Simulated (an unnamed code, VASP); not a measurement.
# Cross-check of SnO between VASP and the unnamed code

Aim: how closely do two programs agree when they are given the same cell, functional and k mesh? The cell is generated by rule, not measured, and may not be a known phase. The cell is taken from a series of runs on this material, whose earlier steps may have relaxed, scaled, displaced or heated it; both programs get it as it stands.

Method: plane waves, with VASP 6.6.1 beside it; LDA, in the unnamed code.

The structure was built from a prototype and need not be the compound's stable phase.

## 1. Set-up

It takes space group I-42m (No. 121, tetragonal). The conventional cell has a = 5.323 Å, b = 5.323 Å, c = 10.646 Å, α = 90.00°, β = 90.00°, γ = 90.00°. Nearest to Sn lie 4 O at 2.24 to 2.37 Å. Sn has 4 O at 2.31 Å nearest. Nearest to O lie 4 Sn at 2.24 to 2.37 Å. Farther neighbours and most contacts between anions are not listed.

As a file:

```
Sn O
1.0
     0.00000    0.00000   -5.32299
     5.32299    0.00000    0.00000
     2.66150   -5.32299   -2.66150
Sn O
4 4
Direct
  0.74958 0.24958 0.50084
  0.25042 0.75042 0.49916
  0.50000 0.50000 0.00000
  0.00000 0.00000 0.00000
  0.63563 0.61437 0.25000
  0.11437 0.13563 0.25000
  0.36437 0.86437 0.75000
  0.88563 0.38563 0.75000
```

## 2. VASP: single point, LDA, pair 1

A single point takes one fixed geometry, so differences don't come from the geometry; what else differs is listed under the comparison.

Lines of VASP's logs that name or quote its potential files are left out.

The input, INCAR:

```
SYSTEM = SnO
PREC = Accurate
ENCUT = 600
EDIFF = 1E-06
NELM = 120
ISMEAR = 1
SIGMA = 0.15
LREAL = .FALSE.
ALGO = Normal
GGA = PW92
NBANDS = 49
LORBIT = 11
LWAVE = .FALSE.
LCHARG = .FALSE.
ISIF = 2
LASPH = .TRUE.
GGA_COMPAT = .FALSE.
KPAR = 2
```

The input, POSCAR:

```
SnO
1.0
    0.0000000000      0.0000000000     -5.3229920242
    5.3229920242      0.0000000000      0.0000000000
    2.6614960121     -5.3229920242     -2.6614960121
Sn O
4 4
Direct
    0.7495796050      0.2495796050      0.5008407898
    0.2504203948      0.7504203948      0.4991592104
    0.4999999999      0.4999999999      0.0000000001
    0.9999999999      0.9999999999      0.0000000001
    0.6356272077      0.6143727921      0.2500000001
    0.1143727921      0.1356272077      0.2500000001
    0.3643727921      0.8643727921      0.7500000001
    0.8856272077      0.3856272077      0.7500000001
```

The input, KPOINTS:

```
Automatic mesh
0
Gamma
8 8 8
0 0 0
```

The projector-augmented-wave data sets are Sn_d and O (LDA family, release 64).

Launch:

```sh
$ mpirun -np 2 vasp_std
```

Numbers of over 12 decimals in the logs are rounded to 6 here.

The log of the run:

```text
[banner, memory and clock lines left out]
running    2 mpi-ranks, on    1 nodes
 distrk:  each k-point on    1 cores,    2 groups
 distr:  one band on    1 cores,    1 groups

 POSCAR found type information on POSCAR SnO
 POSCAR found :  2 types and       8 ions
|                                                                             |
|               ----> ADVICE to this user running VASP <----                  |
|                                                                             |
|     You enforced a specific xc type in the INCAR file but a different       |
|     [... a line on the potential file left out ...]
|     I HOPE YOU KNOW WHAT YOU ARE DOING!                                     |
|                                                                             |

 LDA part: xc-table for (Slater(with rela. corr.)+PW92), standard interpolation
 POSCAR, INCAR and KPOINTS ok, starting setup
 FFT: planning ... GRIDC
 FFT: planning ... GRID_SOFT
 FFT: planning ... GRID
 WAVECAR not read
 entering main loop
       N       E                     dE             d eps       ncg     rms          rms(c)
DAV:   1     0.109707975111E+04    0.10971E+04   -0.40930E+04  6235   0.264E+03
DAV:   2     0.177439032308E+03   -0.91964E+03   -0.88480E+03  5782   0.748E+02
DAV:   3    -0.336415820119E+02   -0.21108E+03   -0.19900E+03  6577   0.262E+02
DAV:   4    -0.546492347287E+02   -0.21008E+02   -0.20350E+02  6953   0.820E+01
DAV:   5    -0.553904210756E+02   -0.74119E+00   -0.73877E+00  6832   0.161E+01    0.168E+01
DAV:   6    -0.480376908528E+02    0.73527E+01   -0.40366E+01  9503   0.575E+01    0.933E+00
DAV:   7    -0.474036408995E+02    0.63405E+00   -0.65651E+00  7354   0.128E+01    0.323E+00
DAV:   8    -0.473230336615E+02    0.80607E-01   -0.84511E-01  7052   0.438E+00    0.111E+00
DAV:   9    -0.472835747086E+02    0.39459E-01   -0.61640E-02  8496   0.223E+00    0.383E-01
DAV:  10    -0.472836735594E+02   -0.98851E-04   -0.24619E-02  8071   0.110E+00    0.261E-01
DAV:  11    -0.472825715558E+02    0.11020E-02   -0.29788E-03  8232   0.441E-01    0.614E-02
DAV:  12    -0.472825885755E+02   -0.17020E-04   -0.52707E-04  6929   0.112E-01    0.225E-02
DAV:  13    -0.472825839206E+02    0.46549E-05   -0.51675E-05  8362   0.527E-02    0.748E-03
DAV:  14    -0.472825843657E+02   -0.44516E-06   -0.10567E-05  6601   0.314E-02    0.101E-02
DAV:  15    -0.472825834284E+02    0.93730E-06   -0.22242E-06  5490   0.159E-02
   1 F= -.47282583E+02 E0= -.47282235E+02  d E =-.104653E-02
```

OUTCAR, selected parts (step 2):

```text
ion  position               nearest neighbor table
   1  0.750  0.250  0.501-   5 2.24   6 2.24   7 2.37   8 2.37
   2  0.250  0.750  0.499-   7 2.24   8 2.24   5 2.37   6 2.37
   3  0.500  0.500  0.000-   5 2.31   6 2.31   7 2.31   8 2.31
   4  1.000  1.000  0.000-   5 2.31   6 2.31   7 2.31   8 2.31
   5  0.636  0.614  0.250-   1 2.24   3 2.31   4 2.31   2 2.37
   6  0.114  0.136  0.250-   1 2.24   3 2.31   4 2.31   2 2.37
   7  0.364  0.864  0.750-   2 2.24   3 2.31   4 2.31   1 2.37
   8  0.886  0.386  0.750-   2 2.24   3 2.31   4 2.31   1 2.37

  LATTYP: Found a body centered tetragonal cell.
 ALAT       =     5.3229920242
 C/A-ratio  =     2.0000000000

 Subroutine GETGRP returns: Found  8 space group operations
 (whereof  4 operations were pure point group operations)

The static configuration has the point symmetry D_2 .
 The point group associated with its full space group is D_2d.

 Found     59 irreducible k-points:

   k-points           NKPTS =     59   k-points in BZ     NKDIM =     59   number of bands    NBANDS=     49

   dimension x,y,z NGX =    48 NGY =   48 NGZ =   54
   dimension x,y,z NGXF=    96 NGYF=   96 NGZF=  108

   ENCUT  =  600.0 eV  44.10 Ry    6.64 a.u.  10.63 10.63 13.02*2*pi/ulx,y,z

   NELECT =      80.0000    total number of electrons

 k-points in reciprocal lattice and weights: Automatic mesh
   0.00000000  0.00000000  0.00000000       0.002
   0.12500000  0.00000000  0.00000000       0.016
   0.25000000  0.00000000  0.00000000       0.016
   0.37500000  0.00000000  0.00000000       0.016
   0.50000000  0.00000000  0.00000000       0.008
   0.12500000  0.12500000  0.00000000       0.016
   0.25000000  0.12500000 -0.00000000       0.031
   0.37500000  0.12500000  0.00000000       0.031
   0.50000000  0.12500000  0.00000000       0.031
[...]
-0.12500000 -0.12500000  0.37500000       0.008
   0.00000000  0.00000000  0.50000000       0.002

 average (electrostatic) potential at core
       1-100.6011       2-100.6011       3-100.6092       4-100.6092       5 -70.6619
       6 -70.6619       7 -70.6619       8 -70.6619

 E-fermi :   6.4141

 k-point     1 :       0.0000    0.0000    0.0000
  band No.  band energies     occupation
    ...
     35       2.4784      2.00000
     36       2.4824      2.00000
     37       2.4824      2.00000
     38       5.5613      2.00000
     39       6.3326      1.78597
     40       6.5105      0.12371
     41       6.5845     -0.06816
     42       7.6141     -0.00000
     43       7.6141     -0.00000
     44       9.0814     -0.00000
    ...

 k-point     2 :       0.1250    0.0000    0.0000
  band No.  band energies     occupation
    ...
     36       2.4439      2.00000
     37       2.6805      2.00000
     38       5.7100      2.00000
     39       6.3057      1.93539
     40       6.3417      1.72097
     41       6.5347      0.01816
     42       7.5402     -0.00000
     43       7.5623     -0.00000
     44       9.2107     -0.00000
     45       9.2254     -0.00000
    ...

 k-point     3 :       0.2500    0.0000    0.0000
  band No.  band energies     occupation
    ...
     36       2.3451      2.00000
     37       3.1590      2.00000
     38       5.7746      2.00000
     39       5.9946      2.00056
     40       6.0564      2.00381
     41       6.8439     -0.00039
     42       7.5368     -0.00000
     43       7.6283     -0.00000
     44       9.3208     -0.00000
     45       9.4629      0.00000
    ...

  Total        0.1041043     -0.1644989      0.1041043      0.0000000      0.0000000      0.0000000
  in kB        1.1058893     -1.7474551      1.1058893      0.0000000      0.0000000      0.0000000
  external PRESSURE =       0.1547745 kB  Pullay stress =       0.0000000 kB

  energy-cutoff  :      600.00
  volume of cell :      150.82
      direct lattice vectors                 reciprocal lattice vectors
     0.000000000  0.000000000 -5.322992024     0.000000000  0.093932134 -0.187864268
     5.322992024  0.000000000  0.000000000     0.187864268  0.093932134  0.000000000
     2.661496012 -5.322992024 -2.661496012     0.000000000 -0.187864268  0.000000000

 POSITION                                       TOTAL-FORCE (eV/Angst)
 -----------------------------------------------------------------------------------
      2.66150     -2.66597     -5.32299        -0.000000     -0.152453      0.000000
      5.32299     -2.65702     -2.66150        -0.000000      0.152453      0.000000
      2.66150     -0.00000     -2.66150        -0.000000      0.000000      0.000000
      5.32299     -0.00000     -5.32299        -0.000000      0.000000      0.000000
      3.93568     -1.33075     -4.04881        -0.180174     -0.031251     -0.180174
      1.38732     -1.33075     -1.27418         0.180174     -0.031251      0.180174
      6.59717     -3.99224     -3.93568        -0.180174      0.031251      0.180174
      4.04881     -3.99224     -6.71031         0.180174      0.031251     -0.180174
 -----------------------------------------------------------------------------------
    total drift:                               -0.000001      0.000005     -0.000001

  FREE ENERGIE OF THE ION-ELECTRON SYSTEM (eV)
  ---------------------------------------------------
  free  energy   TOTEN  =       -47.2825834284 eV

  energy  without entropy=      -47.2815369031  energy(sigma->0) =      -47.28223459

 total charge
# of ion       s       p       d       tot
------------------------------------------
    1        1.342   0.727  10.031  12.100
    2        1.342   0.727  10.031  12.100
    3        1.350   0.712  10.028  12.091
    4        1.350   0.712  10.028  12.091
    5        1.607   3.299   0.000   4.905
    6        1.607   3.299   0.000   4.905
    7        1.607   3.299   0.000   4.905
    8        1.607   3.299   0.000   4.905
--------------------------------------------------
tot         11.813  16.072  40.118  68.003

[... 3 further parts left out ...]
```

The run ends at a pressure of 0.02 GPa, with forces up to 0.26 eV/Å.

## 3. The unnamed code: single point, LDA, pair 1

The unnamed code runs on its default PAW (the set named soft_2) files.

The same cell, functional (in two slightly different forms), mesh and smearing now go to the unnamed code, which takes its cutoff from its data sets.

The input, input.yaml:

```yaml
crystal:
  lattice:
    - [0.0, 0.0, -5.3229920242]
    - [5.3229920242, 0.0, 0.0]
    - [2.6614960121, -5.3229920242, -2.6614960121]
  atoms:
    - { symbol: Sn, position: [0.7495796051, 0.2495796051, 0.5008407897] }
    - { symbol: Sn, position: [0.2504203949, 0.7504203949, 0.4991592103] }
    - { symbol: Sn, position: [0.5, 0.5, 0.0] }
    - { symbol: Sn, position: [0.0, 0.0, 0.0] }
    - { symbol: O, position: [0.6356272078, 0.6143727922, 0.25] }
    - { symbol: O, position: [0.1143727922, 0.1356272078, 0.25] }
    - { symbol: O, position: [0.3643727922, 0.8643727922, 0.75] }
    - { symbol: O, position: [0.8856272078, 0.3856272078, 0.75] }
kpoints:
  mp_grid: { grid: [8, 8, 8] }
hamiltonian:
  xc: lda
scf:
  occupations: { method: methfessel_paxton, width: 0.15 }
output:
  forces: true
  stress: true
  eigenvalues: true
```

Launch:

```sh
$ dft run input.yaml --threads 4 --pin off --max-ram 7168MiB --backend cpu --events-out ev --progress --plain --runs-dir out
```

The log of the run:

```text
Engine: dft, aarch64-unknown-linux-gnu
Pseudopotentials: kind: paw
Pseudopotential: Sn, paw, valence charge 14, recommended cutoff 420 eV (normal), Sn.paw
Pseudopotential: O, paw, valence charge 6, recommended cutoff 420 eV (normal), O.paw
Functional definition: SPW92
  exchange = slater_x
  correlation = pw_c
Crystal: 8 atoms, lattice volume = 150.823 Å³
Basis set: ecut = 420 eV, 2913 PW (Γ)
Bands: 48, of which v1, the nominal top of the filled ones, is band 40 counted from 1 (39 counted from 0)
Symmetry: 8 space group operations
Space group: I-42m (ITA 121), of the structure as read, at distance tolerance 5.3e-5 Å
k-points: 59 of 512 (time reversal used)
Non-local potential: Sn, projectors of the file, l = 0: 2, l = 1: 2, l = 2: 2, l = 3: 2
Non-local potential: O, projectors of the file, l = 0: 2, l = 1: 2, l = 2: 1
PAW form: soft (Blöchl's): semilocal exchange-correlation on the pseudo side does not see the compensation charge
PAW frozen core: Sn, regenerated for the run's functional, and the local potential with it (the file was generated under x = pbe(κ = 0.804, μ = 0.219515), c = pbe(β = 0.066725))
PAW frozen core: O, regenerated for the run's functional, and the local potential with it (the file was generated under x = pbe(κ = 0.804, μ = 0.219515), c = pbe(β = 0.066725))
PAW one-centre angular grid: Sn, 590 points (default); XC on 64 Gauss nodes
PAW one-centre angular grid: O, 110 points (default); XC on 64 Gauss nodes
Initial density: superposition of atomic densities (neutral atoms: chi_scale 0, normalization atom), corrected by the library's trained network
Initial wavefunctions: pseudopotential atomic-orbital guess
Functional: x = slater, c = lda
SCF iter   1: F=—  HF=-25735.593721 eV  |F-HF|=—  |Δ(HF+E_count)|=         —  Δρ=2.35e-2  dr2=9.12e-1  ethr=1.77e-3  ⟨swp⟩=5.8  Hψ=10605  notcnv=0
preconditioner: auto → LDOS  [metal: Δε(μ)=0.024 eV  Ē_g=17.142 eV  σ=0.150 eV  W_gap=0.13  n_scr=36 (ndim 8)  ℏωp=27.0 eV  f_vac=0.019  D(μ)=2.29/eV (n_scr^D=10)  β→1.0]
SCF iter   2: F=—  HF=-25735.491955 eV  |F-HF|=—  |Δ(HF+E_count)|=   1.02e-1  S|Δr|=    0.00e0  Δρ=1.52e-2  dr2=2.86e-1  ethr=1.14e-3  ⟨swp⟩=2.3  Hψ=5085  notcnv=0  defer=125
SCF iter   3: F=—  HF=-25735.416079 eV  |F-HF|=—  |Δ(HF+E_count)|=   7.59e-2  S|Δr|=    0.00e0  Δρ=1.47e-3  dr2=2.11e-3  ethr=3.57e-4  ⟨swp⟩=3.0  Hψ=5414  notcnv=0  defer=125
SCF iter   4: F=—  HF=-25735.415687 eV  |F-HF|=—  |Δ(HF+E_count)|=   3.92e-4  S|Δr|=    0.00e0  Δρ=4.75e-4  dr2=5.46e-4  ethr=2.64e-6  ⟨swp⟩=2.0  Hψ=5075  notcnv=0  defer=125
SCF iter   5: F=—  HF=-25735.415486 eV  |F-HF|=—  |Δ(HF+E_count)|=   2.00e-4  S|Δr|=    0.00e0  Δρ=1.10e-4  dr2=2.89e-5  ethr=6.83e-7  ⟨swp⟩=2.0  Hψ=5062  notcnv=0  defer=125
SCF iter   6: F=—  HF=-25735.415472 eV  |F-HF|=—  |Δ(HF+E_count)|=   1.45e-5  S|Δr|=    0.00e0  Δρ=2.18e-5  dr2=6.92e-7  ethr=3.62e-8  ⟨swp⟩=2.0  Hψ=5200  notcnv=0  defer=123
SCF iter   7: F=-25735.415472 eV  HF=-25735.415472 eV  |F-HF|=3.38e-9  |Δ(HF+E_count)|=   2.13e-7  S|Δr|=    0.00e0  Δρ=3.43e-6  dr2=1.48e-8  ethr=1.25e-10  ⟨swp⟩=10.8  Hψ=14215  notcnv=0
SCF 1 converged in 7 iterations: F = -25735.415472 eV  dr2 = 1.48e-8
  greatest PAW one-centre occupation: 0.993 electrons in one spin orbital (limit 2), on the Sn atom at site 3 (counted from 0), in its partial waves of l = 2
SCF converged after 7 iterations
Stability not checked: this state was not tested for a lower state beside it, because cold or Methfessel-Paxton smearing, or corrected tetrahedra, fill the levels in a way that the test cannot read (fill_not_monotonic; see scf.lower_state_search)
Free energy (F): -25735.415472 eV
Harris-Foulkes:  -25735.415472 eV  (|F-HF|=3.38e-9)
Internal energy: -25735.414612 eV  (E = F + TS)
E sigma→0 (E₀):  -25735.415257 eV
Entropy (-TS):   -0.000860 eV (-0.108 meV/atom)
Fermi energy:    8.955615 eV
--- Per-component energies (eV) ---
  E_band       = -449.931023
  E_kinetic    = 1440.556316
  E_local      = -5179.707388  (includes V_loc(G=0)·N_el)
  E_nonlocal   = 86.432438
  E_hartree    = 2759.911182
  E_xc         = -1807.748929
  E_vxc        = -768.495650  (∫ρ·V_xc dr)
  E_paw        = -16555.327173  (= ΣΔE_a)
  E_vpaw       = -1548.541539  (= ΣTr[D̂ρ^β])
  E_aug_tail   = 0.009418  (compensation charges beyond the density's cutoff)
  E_ewald      = -6481.627754
  E_core_change = 2.087279  (= ΣΔE_core)
  E_smearing   = -0.000860  (= −TS)
  E_closure    = 0.000000  (closes the sum)
  Σ components = -25735.415472   (vs F -25735.415472, Δ=0.00e0)
--- Forces (eV/Å), atoms counted from 1 ---
  atom   1  Sn     0.00000000    -0.13093256    -0.00000000
  atom   2  Sn     0.00000000     0.13093256     0.00000000
  atom   3  Sn     0.00000000     0.00000000     0.00000000
  atom   4  Sn     0.00000000     0.00000000     0.00000000
  atom   5  O     -0.19049328    -0.03513301    -0.19049328
  atom   6  O      0.19049328    -0.03513301     0.19049328
  atom   7  O     -0.19049328     0.03513301     0.19049328
  atom   8  O      0.19049328     0.03513301    -0.19049328
  max |Σ_I F_I| component: 5.55e-17 eV/Å
--- Stress (GPa, compression-positive) ---
        0.116309       0.000000       0.000000
        0.000000      -0.182500      -0.000000
        0.000000      -0.000000       0.116309
  P = ⅓ Tr σ = 0.0167 GPa (0.167 kbar)
--- Band table (eV; the first three rows and the last of 59) ---
  k-point 0: bands = [... 36 lower, 5.0471, 8.1176, 8.8687, 9.0491, 9.1256, 10.1758, 10.1758, 11.6345, ... 4 higher]
  k-point 1: bands = [... 36 lower, 5.2244, 8.0300, 8.8609, 9.0220, 9.2281, 9.6771, 9.6771, 12.1975, ... 4 higher]
  k-point 2: bands = [... 36 lower, 5.6676, 7.7606, 8.8338, 8.9406, 8.9406, 8.9539, 9.5521, 12.4728, ... 4 higher]
  k-point 58: bands = [... 36 lower, 7.0388, 7.1166, 7.1166, 7.1843, 10.6025, 10.6630, 10.6630, 10.7191, ... 4 higher]
```

The job ended after 9.2 s (4 threads of Arm Neoverse V2, shared host).

The run ends at a pressure of 0.02 GPa, with forces up to 0.27 eV/Å.

## 4. Differences

Known differences besides the potentials themselves: the cutoff is 420 eV in the unnamed code and 600 eV in VASP; VASP's log shows a relativistic correction to its local exchange, the unnamed code's none. Total energies have different zeros and are not compared.

Compared:

```tsv
quantity	unnamed code	VASP	difference
pressure (GPa)	0.02	0.02	0.00
```

Forces (eV/Å; atoms numbered as in POSCAR):

```tsv
atom	unnamed code x, y, z	VASP x, y, z
Sn1	0.000, -0.131, 0.000	0.000, -0.152, 0.000
Sn2	0.000, 0.131, 0.000	0.000, 0.152, 0.000
Sn3	0.000, 0.000, 0.000	0.000, 0.000, 0.000
Sn4	0.000, 0.000, 0.000	0.000, 0.000, 0.000
O5	-0.190, -0.035, -0.190	-0.180, -0.031, -0.180
O6	0.190, -0.035, 0.190	0.180, -0.031, 0.180
O7	-0.190, 0.035, 0.190	-0.180, 0.031, 0.180
O8	0.190, 0.035, -0.190	0.180, 0.031, -0.180
```

The forces differ by 8.8 meV/Å r.m.s., which is 7.7 % of the r.m.s. force of 0.114 eV/Å (both taken over all components).

## 5. The unnamed code: single point, LDA, pair 2

A single point takes one fixed geometry, so differences don't come from the geometry; what else differs is listed under the comparison.

The cell is taken from a series of runs on this material, whose earlier steps may have relaxed, scaled, displaced or heated it; both programs get it as it stands.

input.yaml, the sections that differ from step 3:

```yaml
crystal:
  lattice:
    - [0.0, 0.0, -5.3229920242]
    - [5.3229920242, 0.0, 0.0]
    - [2.6614960121, -5.3229920242, -2.6614960121]
  atoms:
    - { symbol: Sn, position: [0.749264309, 0.249264309, 0.501471382] }
    - { symbol: Sn, position: [0.250735691, 0.750735691, 0.498528618] }
    - { symbol: Sn, position: [0.5, 0.5, 0.0] }
    - { symbol: Sn, position: [0.0, 0.0, 0.0] }
    - { symbol: O, position: [0.6435976137, 0.6064023863, 0.25] }
    - { symbol: O, position: [0.1064023863, 0.1435976137, 0.25] }
    - { symbol: O, position: [0.3564023863, 0.8564023863, 0.75] }
    - { symbol: O, position: [0.8935976137, 0.3935976137, 0.75] }
# kpoints, hamiltonian, scf, output: as in step 3
```

The log of the run:

```text
[...]
Crystal: 8 atoms, lattice volume = 150.823 Å³
Basis set: ecut = 420 eV, 2913 PW (Γ)
Bands: 48, of which v1, the nominal top of the filled ones, is band 40 counted from 1 (39 counted from 0)
Symmetry: 8 space group operations
[...]
k-points: 59 of 512 (time reversal used)
[...]
k-point 0: bands = [... 36 lower, 5.0897, 8.0064, 8.8744, 9.0110, 9.2241, 10.1483, 10.1483, 11.6121, ... 4 higher]
  k-point 1: bands = [... 36 lower, 5.2511, 7.9583, 8.7642, 8.9847, 9.3837, 9.6677, 9.6677, 12.1403, ... 4 higher]
  k-point 2: bands = [... 36 lower, 5.6775, 7.7367, 8.6580, 8.9185, 8.9493, 8.9493, 9.7239, 12.5800, ... 4 higher]
  k-point 58: bands = [... 36 lower, 6.9685, 7.1040, 7.1040, 7.2091, 10.5271, 10.6503, 10.6503, 10.7630, ... 4 higher]
[key lines of the parts left out:]
SCF converged after 8 iterations
Free energy (F): -25735.496309 eV
Fermi energy:    8.919514 eV
P = ⅓ Tr σ = 0.0646 GPa (0.646 kbar)
```

Elapsed: 9.8 s, on 4 threads of Arm Neoverse V2, shared host.

The run ends at a pressure of 0.06 GPa, with forces up to 0.38 eV/Å.

[end of part 1 of 2]

[Lines on the potential files, build, host, timing and source positions are cut from VASP's logs without a mark.]

[Logs are printed without paths, hosts, clocks, repeated set-up lines and the standing remarks that a program may print on its own settings, such as how far it seeks lower states.]

[Hosts, paths, dates, database ids (printed as entryN), source tags and the programs' standing remarks are cut or masked in the printed files.]

[VASP runs that did not converge can be left out without a line of their own.]
